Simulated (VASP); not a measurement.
These are PBEsol GGA, VASP's PBE PAW potentials (set 64) (plane waves; VASP 6.6.1) values and carry that method's errors.

VASP input:

INCAR:
```
IBRION = 2
NSW = 60
GGA = PS
SIGMA = 0.05
EDIFF = 1E-6
ALGO = Normal
LREAL = .False.   # projection in real space or not
LWAVE = .False.
LASPH = .True.   # aspherical one-centre terms
EDIFFG = -0.02   # ionic stop
ENCUT = 400   # plane-wave cut-off (eV)
PREC = Accurate
ISIF = 3
SYSTEM = MoSeS
NELM = 100   # most electronic steps
LMAXMIX = 4   # l cut-off of mixed one-centre charges
ISMEAR = 0
LCHARG = .False.
```

File KPOINTS:
```
kpoints
0
G
  7 7 1
0 0 0
```

POSCAR:
```
MoSeS
1
    3.2012826611    -0.0000000000    -0.0000000000
   -1.6006413305     2.7723920925     0.0000000000
    0.0000000000    -0.0000000000    21.3043075394
Mo Se S
2 2 2
Direct
  0.3333330000   0.6666670000   0.1523047066
  0.6666670000   0.3333330000   0.4495738406
  0.3333330000   0.6666670000   0.5289584353
  0.3333330000   0.6666670000   0.3700955822
  0.6666670000   0.3333330000   0.0801862771
  0.6666670000   0.3333330000   0.2244811582
```

POTCAR, in this order: Mo_sv Se S (PBE.64 set). Program: vasp_std.

The cell starts with a wide vacuum, but ISIF = 3 relaxes that too: c shrinks from 21.3 to 16.7 Å over the run, so the final c is no property of the sheet. Values per volume refer to the whole cell. Energy and stress use the plane-wave basis of the starting cell.

What does the run give for the energy per atom (σ→0)?

```
Quantity                               Result
---------------------  ----------------------
energy per atom (σ→0)  -723.6 kJ/mol of atoms
```

File OSZICAR:
```
...
DAV:   2    -0.449985487856E+02    0.41187E-02   -0.56364E-02   536   0.150E+00    0.299E-01
DAV:   3    -0.449972119141E+02    0.13369E-02   -0.95229E-03   544   0.454E-01    0.119E-01
DAV:   4    -0.449969989837E+02    0.21293E-03   -0.11167E-03   520   0.194E-01    0.716E-02
DAV:   5    -0.449969837594E+02    0.15224E-04   -0.21558E-04   600   0.897E-02    0.579E-02
DAV:   6    -0.449969739199E+02    0.98395E-05   -0.62151E-05   628   0.395E-02    0.215E-02
DAV:   7    -0.449969738912E+02    0.28659E-07   -0.12293E-05   600   0.151E-02    0.111E-02
DAV:   8    -0.449969737910E+02    0.10017E-06   -0.48379E-06   547   0.111E-02
  51 F= -.44996974E+02 E0= -.44996974E+02  d E =-.261256E-03
```

The cell is a MoS2 layer stacked on a MoSe2 layer, with vacuum, built from a database entry that may be metastable or hypothetical.
